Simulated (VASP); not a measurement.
Level of theory: PBE GGA, VASP's PBE PAW potentials (set 64) (plane waves; VASP).

VASP input:

### POSCAR
```
Ni(211) slab
1
    6.0897982416     0.0000000000     0.0000000000
    0.0000000000     2.4861497873     0.0000000000
    0.0000000000     0.0000000000    25.0303811722
Ni
14
Direct
  0.8367108759   0.2500000000   0.3164820546
  0.1650792186   0.7500000000   0.3426567175
  0.4975212851   0.2500000000   0.3694994530
  0.8312749939   0.7500000000   0.3987602556
  0.1685518939   0.2500000000   0.4281178207
  0.5008886672   0.7500000000   0.4568143699
  0.8334783773   0.2500000000   0.4855332566
  0.1665216227   0.7500000000   0.5144667434
  0.4991113328   0.2500000000   0.5431856301
  0.8314481061   0.7500000000   0.5718821793
  0.1687250061   0.2500000000   0.6012397444
  0.5024787149   0.7500000000   0.6305005470
  0.8349207814   0.2500000000   0.6573432825
  0.1632891241   0.7500000000   0.6835179454
```

KPOINTS:
```
Automatic mesh
0
Gamma
5 11 1
0 0 0
```

INCAR:
```
LREAL=.FALSE.
DIPOL=0.5 0.5 0.5
LCHARG=.FALSE.
SIGMA=0.1
LDIPOL=.TRUE.
LASPH=.TRUE.   # aspherical one-centre terms
ISPIN=2
SYSTEM=Ni(211) slab
PREC=Normal
MAGMOM=14*0.8
ALGO=Normal
ISMEAR=1
NELM=100   # most electronic steps
ENCUT=400
EDIFF=1E-6   # SCF stop (eV)
LMAXMIX=4
GGA=PE
LVHAR=.TRUE.
NELMIN=4
IDIPOL=3
LWAVE=.FALSE.
LORBIT=11   # lm-projected
```

POTCAR, in this order: Ni (PBE.64 set). Program: vasp_std. Read from the step before: WAVECAR.

Q: What will the output report for the number of irreducible k-points (NKPTS), largest plane-wave count, number of space-group operations, FFT grid (NGX, NGY, NGZ)?

A: 
```
Property                                        Value
--------------------------------------  -------------
number of irreducible k-points (NKPTS)             18
largest plane-wave count                         6952
number of space-group operations                    4
FFT grid (NGX, NGY, NGZ)                30 × 12 × 126
```

The cell is a thin slab with vacuum, built from Ni (fcc): (211) face.
